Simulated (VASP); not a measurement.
# SnI3 (Pm-3m) in VASP: single point with PBE

Aim: the single point of SnI3 with PBE.

Everything below comes from runs of VASP 6.6.1. Logs are shortened: lines on timing, memory, paths and dates and some standing lists are left out, and cuts for length are marked.

## (1) The structure

The structure is cubic, space group Pm-3m (No. 221). Conventional cell: a = 5.268 Å, b = 5.268 Å, c = 5.268 Å, α = 90.00°, β = 90.00°, γ = 90.00°. Around Sn (site symmetry m-3m) lie 12 I at 3.73 Å. I (site symmetry 4/mmm) is surrounded by 4 Sn at 3.73 Å and 8 I at 3.73 Å.

The cell was built by a generator and needn't be a form met in nature.

## (2) Single point, PBE

Contents of INCAR:

```
PREC     = Accurate       # precision mode
ENCUT    = 520            # plane-wave cutoff, eV
EDIFF    = 1E-6           # SCF threshold, eV
ISMEAR   = -1             # smearing method
SIGMA    = 0.1365         # smearing width, eV
LREAL    = F              # projectors in reciprocal space
LASPH    = T              # aspherical terms in the spheres
NELM     = 80             # most SCF steps
ALGO     = Normal         # electronic algorithm
ISIF     = 2              # what is computed and relaxed
LWAVE    = F              # write WAVECAR
LCHARG   = F              # write CHGCAR
GGA      = PE             # functional
NBANDS   = 26             # bands
```

Contents of KPOINTS:

```
regular mesh
0
Gamma
  7 7 7
```

Contents of POSCAR:

```
SnI3
1.0
    5.2680590000      0.0000000000      0.0000000000
    0.0000000000      5.2680590000      0.0000000000
    0.0000000000      0.0000000000      5.2680590000
Sn I
1 3
Direct
    0.0000000000      0.0000000000      0.0000000000
    0.0000000000      0.5000000000      0.5000000000
    0.5000000000      0.0000000000      0.5000000000
    0.5000000000      0.5000000000      0.0000000000
```

Potentials or basis: VASP PAW PBE potentials, release 64 (Sn_d, I).

On the command line:

```console
> cat potpaw_PBE.64/Sn_d/POTCAR potpaw_PBE.64/I/POTCAR > POTCAR
> mpirun -np 1 vasp_std > vasp.out
```

OUTCAR:

```text
PREC = Accurate
   ENCUT = 520
   EDIFF = 1E-6
   ISMEAR = -1
   LREAL = F
   LASPH = T
   NELM = 80
   ISIF = 2
   GGA = PE

 ion  position               nearest neighbor table
   1  0.000  0.000  0.000-
   2  0.000  0.500  0.500-
   3  0.500  0.000  0.500-
   4  0.500  0.500  0.000-

  LATTYP: Found a simple cubic cell.
 ALAT       =     5.2680590000

  Lattice vectors:

 A1 = (   5.2680590000,   0.0000000000,   0.0000000000)
 A2 = (   0.0000000000,   5.2680590000,   0.0000000000)
 A3 = (   0.0000000000,   0.0000000000,   5.2680590000)

Analysis of symmetry for initial positions (statically):
=====================================================================
 Subroutine PRICEL returns:
 Original cell was already a primitive cell.

 Routine SETGRP: Setting up the symmetry group for a
 simple cubic supercell.

 Subroutine GETGRP returns: Found 48 space group operations
 (whereof 48 operations were pure point group operations)
 out of a pool of 48 trial point group operations.

The static configuration has the point symmetry O_h .

Analysis of symmetry for dynamics (positions and initial velocities):
=====================================================================
 Subroutine PRICEL returns:
 Original cell was already a primitive cell.

 Routine SETGRP: Setting up the symmetry group for a
 simple cubic supercell.

 Subroutine GETGRP returns: Found 48 space group operations
 (whereof 48 operations were pure point group operations)
 out of a pool of 48 trial point group operations.

The dynamic configuration has the point symmetry O_h .

 Subroutine INISYM returns: Found 48 space group operations
 (whereof 48 operations are pure point group operations),
 and found     1 'primitive' translations

----------------------------------------------------------------------------------------

                                     Primitive cell

  volume of cell :     146.2015

  direct lattice vectors                    reciprocal lattice vectors
     5.268059000  0.000000000  0.000000000     0.189823235  0.000000000  0.000000000
     0.000000000  5.268059000  0.000000000     0.000000000  0.189823235  0.000000000
     0.000000000  0.000000000  5.268059000     0.000000000  0.000000000  0.189823235

  length of vectors
     5.268059000  5.268059000  5.268059000     0.189823235  0.189823235  0.189823235

  position of ions in fractional coordinates (direct lattice)
     0.000000000  0.000000000  0.000000000
     0.000000000  0.500000000  0.500000000
     0.500000000  0.000000000  0.500000000
     0.500000000  0.500000000  0.000000000

  ion indices of the primitive-cell ions
   primitive index   ion index
                 1           1
                 2           2
                 3           3
                 4           4

----------------------------------------------------------------------------------------

 KPOINTS: regular mesh

Automatic generation of k-mesh.
 Grid dimensions read from file:
 generate k-points for:    7    7    7

 Generating k-lattice:

  Cartesian coordinates                     Fractional coordinates (reciprocal lattice)
     0.027117605  0.000000000  0.000000000     0.142857143  0.000000000  0.000000000
     0.000000000  0.027117605  0.000000000     0.000000000  0.142857143  0.000000000
     0.000000000  0.000000000  0.027117605     0.000000000  0.000000000  0.142857143

  Length of vectors
     0.027117605  0.027117605  0.027117605

  Shift w.r.t. Gamma in fractional coordinates (k-lattice)
     0.000000000  0.000000000  0.000000000

 Subroutine IBZKPT returns following result:
 ===========================================

 Found     20 irreducible k-points:

 Following reciprocal coordinates:
            Coordinates               Weight
  0.000000  0.000000  0.000000      1.000000
  0.142857  0.000000  0.000000      6.000000
  0.285714  0.000000  0.000000      6.000000
  0.428571  0.000000  0.000000      6.000000
  0.142857  0.142857  0.000000     12.000000
  0.285714  0.142857  0.000000     24.000000
[... 12 lines left out ...]
  0.428571  0.428571  0.285714     24.000000
  0.428571  0.428571  0.428571      8.000000
   k-points           NKPTS =     20   k-points in BZ     NKDIM =     20   number of bands    NBANDS=     26
   number of dos      NEDOS =    301   number of ions     NIONS =      4
   total plane-waves  NPLWV =  64000
   dimension x,y,z NGX =    40 NGY =   40 NGZ =   40
   dimension x,y,z NGXF=    80 NGYF=   80 NGZF=   80
   ions per type =               1   3
   NGX,Y,Z   is equivalent  to a cutoff of  12.62, 12.62, 12.62 a.u.
   NGXF,Y,Z  is equivalent  to a cutoff of  25.25, 25.25, 25.25 a.u.
 SYSTEM =  unknown system
   PREC   = accura    normal or accurate (medium, high low for compatibility)
   ISTART =      0    job   : 0-new  1-cont  2-samecut
   ICHARG =      2    charge: 1-file 2-atom 10-const
   ISPIN  =      1    spin polarized calculation?
   LNONCOLLINEAR =      F non collinear calculations
   LSORBIT =      F    spin-orbit coupling
   LASPH  =      T    aspherical Exc in radial PAW
   ENCUT  =  520.0 eV  38.22 Ry    6.18 a.u.   9.80  9.80  9.80*2*pi/ulx,y,z
   NELM   =     80;   NELMIN=  2; NELMDL= -5     # of ELM steps
   EDIFF  = 0.1E-05   stopping-criterion for ELM
   LREAL  =      F    real-space projection
   EDIFFG = 0.1E-04   stopping-criterion for IOM
   NSW    =      0    number of steps for IOM
   IBRION =     -1    ionic relax: 0-MD 1-quasi-New 2-CG
   NFREE  =      0    steps in history (QN), initial steepest desc. (CG)
   ISIF   =      2    stress and relaxation
   ISYM   =      2    0-nonsym 1-usesym 2-fastsym
   POTIM  = 0.5000    time-step for ionic-motion
   TEBEG  =    0.0;   TEEND  =   0.0 temperature during run
   PSTRESS=    0.0 pullay stress
   NELECT =      35.0000    total number of electrons
   NUPDOWN=      -1.0000    fix difference up-down
   EMIN   =  10.00;   EMAX   =-10.00  energy-range for DOS
   EFERMI =   0.00;   METHOD = LEGACY
   ISMEAR =    -1;   SIGMA  =   0.14  broadening in eV -4-tet -1-fermi 0-gaus
   EFERMI_NEDOS =   21; number of points for ismear=-14 and -15
   IALGO  =     38    algorithm
   IMIX   =      4    mixing-type and parameters
     AMIX     =   0.40;   BMIX     =  1.00
     AMIX_MAG =   1.60;   BMIX_MAG =  1.00
  volume/ion in A,a.u.               =      36.55       246.65
  Fermi-wavevector in a.u.,A,eV,Ry     =   1.016514  1.920934 14.058922  1.033302
  Thomas-Fermi vector in A             =   2.149862
   LORBIT       =      0    0 simple, 1 ext, 2 COOP (PROOUT), +10 PAW based schemes
   GGA     = PE    functional components
   LHFCALC =     F    Hartree Fock is set to
   AEXX    =    0.0000 exact exchange contribution
   IVDW    =     0    specifies the selected vdW correction
   LEPSILON=     F    determine dielectric tensor
   LRPA    =     F    only Hartree local field effects (RPA)
 non-spin polarized calculation
  energy-cutoff  :      520.00
  volume of cell :      146.20
 maximum number of plane-waves:      3962
 NGX is ok and might be reduce to    40
   NGX = 19   NGY = 19   NGZ = 19

 number of electron      34.9999995 magnetization

 Free energy of the ion-electron system (eV)
  ---------------------------------------------------
  ext. energy  EPLUGINS =         0.00000000
  ---------------------------------------------------
  free energy    TOTEN  =        -7.99475865 eV

  energy without entropy =       -7.75042516  energy(sigma->0) =       -7.87259190

 E-fermi :   4.4894     XC(G=0):  -8.9038

 val. band max:        4.4771225561   @ k =   0.2857   0.2857   0.2857
 cond. band min:       4.6218990855   @ k =   0.4286   0.4286   0.0000
 fundamental gap:      0.1447765295
 Fermi energy:         4.4894387970

 k-point     1 :       0.0000    0.0000    0.0000
  band No.  band energies     occupation
      1     -17.9451      2.00000
      2     -17.9451      2.00000
      3     -17.9421      2.00000
      4     -17.9421      2.00000
      5     -17.9421      2.00000
      6      -8.4720      2.00000
[... 18 lines left out ...]
     25       9.9226      0.00000
     26       9.9226      0.00000

 k-point     2 :       0.1429    0.0000    0.0000
  band No.  band energies     occupation
      1     -17.9450      2.00000
      2     -17.9449      2.00000
      3     -17.9422      2.00000
      4     -17.9422      2.00000
      5     -17.9421      2.00000
      6      -8.4129      2.00000
[... 18 lines left out ...]
     25      10.0208      0.00000
     26      10.4175      0.00000

 k-point     3 :       0.2857    0.0000    0.0000
  band No.  band energies     occupation
      1     -17.9450      2.00000
      2     -17.9446      2.00000
      3     -17.9423      2.00000
      4     -17.9423      2.00000
      5     -17.9421      2.00000
      6      -8.2471      2.00000
[... 18 lines left out ...]
     25      10.9494      0.00000
     26      11.6432      0.00000

 k-point     4 :       0.4286    0.0000    0.0000
  band No.  band energies     occupation
      1     -17.9450      2.00000
      2     -17.9443      2.00000
      3     -17.9424      2.00000
      4     -17.9424      2.00000
      5     -17.9421      2.00000
      6      -8.0307      2.00000
[... 18 lines left out ...]
     25      11.4940      0.00000
     26      12.0671      0.00000

 k-point     5 :       0.1429    0.1429    0.0000
  band No.  band energies     occupation
      1     -17.9450      2.00000
      2     -17.9448      2.00000
      3     -17.9423      2.00000
      4     -17.9422      2.00000
      5     -17.9422      2.00000
      6      -8.3553      2.00000
[... 18 lines left out ...]
     25      10.4434      0.00000
     26      10.5705      0.00000

 k-point     6 :       0.2857    0.1429    0.0000
  band No.  band energies     occupation
      1     -17.9449      2.00000
      2     -17.9445      2.00000
      3     -17.9424      2.00000
      4     -17.9423      2.00000
      5     -17.9422      2.00000
      6      -8.1936      2.00000
[... 311 lines left out ...]
 k-point    17 :       0.2857    0.2857    0.2857
  band No.  band energies     occupation
      1     -17.9442      2.00000
      2     -17.9442      2.00000
      3     -17.9426      2.00000
      4     -17.9426      2.00000
      5     -17.9426      2.00000
      6      -7.8705      2.00000
[... 18 lines left out ...]
     25      11.6477      0.00000
     26      13.1950      0.00000

 k-point    18 :       0.4286    0.2857    0.2857
  band No.  band energies     occupation
      1     -17.9442      2.00000
      2     -17.9440      2.00000
      3     -17.9427      2.00000
      4     -17.9427      2.00000
      5     -17.9425      2.00000
      6      -7.7010      2.00000
[... 18 lines left out ...]
     25      11.9604      0.00000
     26      12.6033      0.00000

 k-point    19 :       0.4286    0.4286    0.2857
  band No.  band energies     occupation
      1     -17.9441      2.00000
      2     -17.9438      2.00000
      3     -17.9428      2.00000
      4     -17.9427      2.00000
      5     -17.9427      2.00000
      6      -7.5592      2.00000
[... 18 lines left out ...]
     25      12.2915      0.00000
     26      12.3118      0.00000

 k-point    20 :       0.4286    0.4286    0.4286
  band No.  band energies     occupation
      1     -17.9438      2.00000
      2     -17.9438      2.00000
      3     -17.9428      2.00000
      4     -17.9428      2.00000
      5     -17.9428      2.00000
      6      -7.4757      2.00000
[... 18 lines left out ...]
     25      12.2458      0.00000
     26      12.7342      0.00000

------------------------ aborting loop because EDIFF is reached ----------------------------------------

  FORCE on cell =-STRESS in cart. coord.  units (eV):
  Direction    XX          YY          ZZ          XY          YZ          ZX
  --------------------------------------------------------------------------------------
  -------------------------------------------------------------------------------------
  Total       -0.5515686     -0.5515686     -0.5515686      0.0000000     -0.0000000      0.0000000
  in kB       -6.0444698     -6.0444698     -6.0444698      0.0000000     -0.0000000      0.0000000
  external PRESSURE =      -6.0444698 kB  Pullay stress =       0.0000000 kB

 VOLUME and BASIS-vectors are now :
 -----------------------------------------------------------------------------
  energy-cutoff  :      520.00
  volume of cell :      146.20
      direct lattice vectors                 reciprocal lattice vectors
     5.268059000  0.000000000  0.000000000     0.189823235  0.000000000  0.000000000
     0.000000000  5.268059000  0.000000000     0.000000000  0.189823235  0.000000000
     0.000000000  0.000000000  5.268059000     0.000000000  0.000000000  0.189823235

 POSITION                                       TOTAL-FORCE (eV/Angst)
 -----------------------------------------------------------------------------------
      0.00000      0.00000      0.00000         0.000000      0.000000      0.000000
      0.00000      2.63403      2.63403         0.000000      0.000000      0.000000
      2.63403      0.00000      2.63403         0.000000      0.000000      0.000000
      2.63403      2.63403      0.00000         0.000000      0.000000      0.000000
 -----------------------------------------------------------------------------------
    total drift:                                0.000000     -0.000000     -0.000000

  FREE ENERGIE OF THE ION-ELECTRON SYSTEM (eV)
  ---------------------------------------------------
  free  energy   TOTEN  =        -7.9947586478 eV

  energy  without entropy=       -7.7504251578  energy(sigma->0) =       -7.87259190
```

It took 75 s on 1 thread of Intel Xeon Platinum 8375C at 2.90GHz (Ice Lake), shared host; peak memory 0.27 GiB.

Results:

| Quantity | Value |
| --- | --- |
| Free energy | -7.9948 eV |
| Pressure | -0.6 GPa |
| Band gap on the k mesh | none (metal or under the smearing width) |

Caveat: an odd number of electrons without spin polarisation forces a metal; a magnetic or distorted state may lie lower. Spin-orbit coupling is left out, which matters for the levels of I.
